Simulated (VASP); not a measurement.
A convergence study with VASP on ZrC (space group no. 225 when undisturbed): a few settings are varied, all else stays as given below, so the limit is that of these other settings. One atom is moved off its site, so that forces are finite.

```
CELL_PARAMETERS angstrom
      0.00000     2.35705     2.35705
      2.35705     0.00000     2.35705
      2.35705     2.35705     0.00000
ATOMIC_POSITIONS crystal
  Zr 0.01061 0.01061 0.98939
  C  0.50000 0.50000 0.50000
```

The numbers are results of PBE GGA, VASP's PBE PAW potentials (set 64) (plane waves; VASP), not measurements. The last row used: 400 eV cut-off, 12×12×12 Γ-centred mesh, Fermi-Dirac smearing of 0.10 eV, potentials Zr_sv C.

```
setting        E (eV/atom)  pressure (GPa)  largest force (eV/Å)  irreducible k-points
-------------  -----------  --------------  --------------------  --------------------
EDIFF = 1E-01      -9.7303            2.40                 0.334                   163
EDIFF = 1E-02      -9.7291           -1.69                 0.335                   163
EDIFF = 1E-03      -9.7293           -2.33                 0.336                   163
EDIFF = 1E-04      -9.7292           -1.18                 0.335                   163
EDIFF = 1E-05      -9.7292           -1.18                 0.335                   163
EDIFF = 1E-06      -9.7292           -1.19                 0.335                   163
EDIFF = 1E-07      -9.7292           -1.20                 0.335                   163
EDIFF = 1E-08      -9.7292           -1.20                 0.335                   163
EDIFF = 1E-10      -9.7292           -1.20                 0.335                   163
```

The pressure needs a tighter threshold than the energy here: at EDIFF = 1E-03 the energy is -9.7293 eV/atom against -9.7292 in the last row, but the pressure is still -2.33 GPa against -1.20. At loose thresholds the pressure scatters with no trend.

Left out are rungs that failed or repeat a setting and relaxations that didn't move; long series are thinned to 24 rows.

The structure is a typed ZrC crystal (space group no. 225). The cell was not relaxed at this level, it is distorted from the ideal structure.
